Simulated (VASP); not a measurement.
Given:

```xyz
2
Lattice="0.0000 3.2781 3.2781 3.2781 0.0000 3.2781 3.2781 3.2781 0.0000" Properties=species:S:1:pos:R:3 pbc="T T T"
K      0.0000     0.0000     0.0000
Br     3.2781     3.2781     3.2781
```

Method: PBEsol GGA, VASP's PBE PAW potentials (set 64) (plane waves; VASP 6.6.1). Run with 480 eV cut-off, 6×6×6 Γ-centred mesh, Gaussian smearing of 0.050 eV, potentials K_sv Br.

Each relaxation starts from this cell; other phases were not tried.

The cell is relaxed at 1 GPa. What happens?

The volume per atom goes from 35.23 to 33.34 Å³ (-5.4 %), and the conventional cubic cell becomes a = b = c = 6.4371 Å, α = β = γ = 90.00°, space group Fm-3m. The gap on the mesh goes from 4.33 to 4.47 eV.

The cell is relaxed at 2 GPa. What happens?

The volume per atom goes from 35.23 to 31.86 Å³ (-9.6 %), and the conventional cubic cell becomes a = b = c = 6.340 Å, α = β = γ = 90.00°, space group Fm-3m. The gap on the mesh goes from 4.33 to 4.60 eV.

Failed runs are left out, and for metals the shear rows, which the mesh's noise covers.

The compound is KBr in the rock salt structure.
